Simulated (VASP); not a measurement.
Output of a VASP run:

**OSZICAR**
```
...
DAV:   1    -0.232443992125E+02   -0.86670E-02   -0.75618E-01   608   0.527E+00    0.613E-01
DAV:   2    -0.232464509533E+02   -0.20517E-02   -0.37196E-02   864   0.113E+00    0.275E-01
DAV:   3    -0.232461271859E+02    0.32377E-03   -0.96993E-04   800   0.205E-01    0.189E-01
DAV:   4    -0.232459775113E+02    0.14967E-03   -0.41515E-04   848   0.130E-01    0.303E-02
DAV:   5    -0.232459692209E+02    0.82904E-05   -0.44158E-05   600   0.417E-02
   2 F= -.23245969E+02 E0= -.23245969E+02  d E =-.102281E-01
       N       E                     dE             d eps       ncg     rms          rms(c)
DAV:   1    -0.232467955759E+02   -0.81806E-03   -0.21052E-01   608   0.278E+00    0.337E-01
DAV:   2    -0.232473464881E+02   -0.55091E-03   -0.10352E-02   856   0.597E-01    0.141E-01
DAV:   3    -0.232472565714E+02    0.89917E-04   -0.26569E-04   824   0.107E-01    0.973E-02
DAV:   4    -0.232472147212E+02    0.41850E-04   -0.12303E-04   840   0.690E-02    0.164E-02
DAV:   5    -0.232472185706E+02   -0.38493E-05   -0.12955E-05   408   0.226E-02
   3 F= -.23247219E+02 E0= -.23247219E+02  d E =-.114774E-01
       N       E                     dE             d eps       ncg     rms          rms(c)
DAV:   1    -0.232472321882E+02   -0.17467E-04   -0.66548E-04   608   0.157E-01    0.172E-02
DAV:   2    -0.232472426101E+02   -0.10422E-04   -0.30739E-05   768   0.341E-02    0.105E-02
DAV:   3    -0.232472482332E+02   -0.56231E-05   -0.63339E-07   304   0.592E-03    0.753E-03
DAV:   4    -0.232472645588E+02   -0.16326E-04   -0.18864E-06   488   0.811E-03    0.128E-03
DAV:   5    -0.232472680329E+02   -0.34741E-05   -0.17055E-07   376   0.295E-03
   4 F= -.23247268E+02 E0= -.23247268E+02  d E =-.115269E-01
       N       E                     dE             d eps       ncg     rms          rms(c)
DAV:   1    -0.232498277872E+02   -0.25632E-02   -0.10644E-01   608   0.247E+00    0.279E-01
DAV:   2    -0.232482393062E+02    0.15885E-02   -0.68175E-03   672   0.559E-01    0.130E-01
DAV:   3    -0.232479529409E+02    0.28637E-03   -0.51117E-04   928   0.145E-01    0.677E-02
DAV:   4    -0.232478192843E+02    0.13366E-03   -0.26952E-04   856   0.106E-01    0.200E-02
DAV:   5    -0.232478206628E+02   -0.13785E-05   -0.21891E-05   520   0.292E-02
   5 F= -.23247821E+02 E0= -.23247821E+02  d E =-.552630E-03
       N       E                     dE             d eps       ncg     rms          rms(c)
DAV:   1    -0.232654940549E+02   -0.17675E-01   -0.95837E-01   608   0.741E+00    0.826E-01
DAV:   2    -0.232510381676E+02    0.14456E-01   -0.59968E-02   672   0.167E+00    0.387E-01
DAV:   3    -0.232486606393E+02    0.23775E-02   -0.46981E-03   920   0.437E-01    0.202E-01
DAV:   4    -0.232476680275E+02    0.99261E-03   -0.23151E-03   840   0.312E-01    0.613E-02
DAV:   5    -0.232476768058E+02   -0.87783E-05   -0.22401E-04   824   0.899E-02    0.329E-02
DAV:   6    -0.232478200503E+02   -0.14324E-03   -0.58352E-05   672   0.427E-02    0.135E-02
DAV:   7    -0.232479856824E+02   -0.16563E-03   -0.35630E-05   720   0.265E-02    0.839E-03
DAV:   8    -0.232481730436E+02   -0.18736E-03   -0.61607E-05   768   0.306E-02    0.713E-03
DAV:   9    -0.232482554533E+02   -0.82410E-04   -0.26335E-05   696   0.176E-02    0.197E-03
DAV:  10    -0.232482735704E+02   -0.18117E-04   -0.55175E-06   640   0.858E-03    0.339E-03
DAV:  11    -0.232482794913E+02   -0.59209E-05   -0.14011E-06   536   0.500E-03
   6 F= -.23248279E+02 E0= -.23248279E+02  d E =-.101146E-02
```

**OUTCAR**
```
------------------------ aborting loop because EDIFF is reached ----------------------------------------
  FORCE on cell =-STRESS in cart. coord.  units (eV):
  Direction    XX          YY          ZZ          XY          YZ          ZX
  --------------------------------------------------------------------------------------
  Total       -0.1453472     -0.1453472     -0.0367896      0.0000000      0.0000000     -0.0000000
  in kB       -1.1296043     -1.1296043     -0.2859200      0.0000000      0.0000000     -0.0000000
  external PRESSURE =      -0.8483762 kB  Pullay stress =       0.0000000 kB
  volume of cell :      206.15
      direct lattice vectors                 reciprocal lattice vectors
     3.612328470 -0.000000000 -0.000000000     0.276829754  0.159827732  0.000000000
    -1.806164235  3.128368245  0.000000000     0.000000000  0.319655463  0.000000000
    -0.000000000 -0.000000000 18.242561545     0.000000000  0.000000000  0.054816863
 POSITION                                       TOTAL-FORCE (eV/Angst)
 -----------------------------------------------------------------------------------
      1.80617      1.04279      7.68193        -0.000000     -0.000000     -0.001306
     -0.00000      2.08558     10.56063         0.000000      0.000000      0.001306
     -0.00000     -0.00000      9.12128        -0.000000      0.000000      0.000000
 -----------------------------------------------------------------------------------
    total drift:                                0.000000      0.000000      0.000000
  FREE ENERGIE OF THE ION-ELECTRON SYSTEM (eV)
  ---------------------------------------------------
  free  energy   TOTEN  =       -23.2482794913 eV

  energy  without entropy=      -23.2482794913  energy(sigma->0) =      -23.24827949

 reached required accuracy - stopping structural energy minimisation
```
(Selected blocks of OUTCAR.)

### POSCAR
```
ZrS2 monolayer
1
    3.6000001189     0.0000000000     0.0000000000
   -1.8000000595     3.1176915777     0.0000000000
    0.0000000000     0.0000000000    18.3677203286
S Zr
2 1
Direct
  0.6666670000   0.3333330000   0.4230570000
  0.3333330000   0.6666670000   0.5769430000
  0.0000000000   0.0000000000   0.5000000000
```

Write an INCAR and KPOINTS that could have produced this output.

This is not unique; one that fits is the input of the run itself, LDA (Ceperley-Alder, Perdew-Zunger), plane waves, VASP's LDA PAW potentials (set 64).

### KPOINTS
```
Automatic mesh
0
Gamma
12 12 1
0 0 0
```

**INCAR**
```
# general
SYSTEM   =  ZrS2 monolayer
PREC     =  Normal
ENCUT    =  400   # plane-wave cut-off (eV)
LREAL    =  .False.   # projection in real space or not
LASPH    =  .True.   # aspherical one-centre terms

# electronic loop
EDIFF    =  1E-5   # SCF stop (eV)
NELM     =  100   # most electronic steps
NELMIN   =  4
ALGO     =  Normal   # blocked Davidson
LMAXMIX  =  4   # l cut-off of mixed one-centre charges

# smearing
ISMEAR   =  0
SIGMA    =  0.05   # width (eV)

# ions
IBRION   =  2
NSW      =  50   # most ionic steps
ISIF     =  4   # ions and shape, fixed volume
EDIFFG   =  -0.03   # ionic stop

# output
LWAVE    =  .True.
LCHARG   =  .False.
```

POTCAR, in this order: S Zr_sv (LDA.64 set). Program: vasp_std.

The cell is a sheet with vacuum, built from ZrS2 (1T layered).
